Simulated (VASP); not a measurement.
Input:

```xyz
2
Lattice="0.0000 2.2793 2.2793 2.2793 0.0000 2.2793 2.2793 2.2793 0.0000" Properties=species:S:1:pos:R:3 pbc="T T T"
Zn     0.0000     0.0000     0.0000
O      3.4189     3.4189     3.4189
```

Computed with PBEsol GGA, VASP's PBE PAW potentials (set 64) (plane waves; VASP). Run with 400 eV cut-off, 8×8×8 Γ-centred mesh, Gaussian smearing of 0.010 eV, potentials Zn O.

**Question.** Give the energies of bands 2 to 10 at the high-symmetry points, in eV from the valence-band maximum.

**Answer.** 
| band | Γ | X | U | L | W |
|---|---|---|---|---|---|
| 2 | -5.79 | -6.32 | -5.98 | -5.79 | -5.81 |
| 3 | -5.79 | -4.90 | -5.11 | -5.53 | -5.10 |
| 4 | -5.79 | -4.90 | -4.75 | -5.53 | -4.99 |
| 5 | -4.45 | -4.44 | -4.37 | -4.36 | -4.45 |
| 6 | -4.45 | -4.29 | -4.26 | -4.36 | -3.94 |
| 7 | 0.00 | -3.25 | -4.02 | -4.11 | -3.73 |
| 8 | 0.00 | -2.29 | -2.72 | -0.83 | -3.10 |
| 9 | 0.00 | -2.29 | -1.76 | -0.83 | -2.14 |
| 10 | 0.57 | 5.09 | 6.53 | 5.37 | 7.10 |

The gap is direct, 0.57 eV, from the valence maximum at Γ to the conduction minimum at Γ.

The structure comes from a computed database's ZnO entry (F-43m); how it stands against other phases isn't given here. The cell was not relaxed at this level.
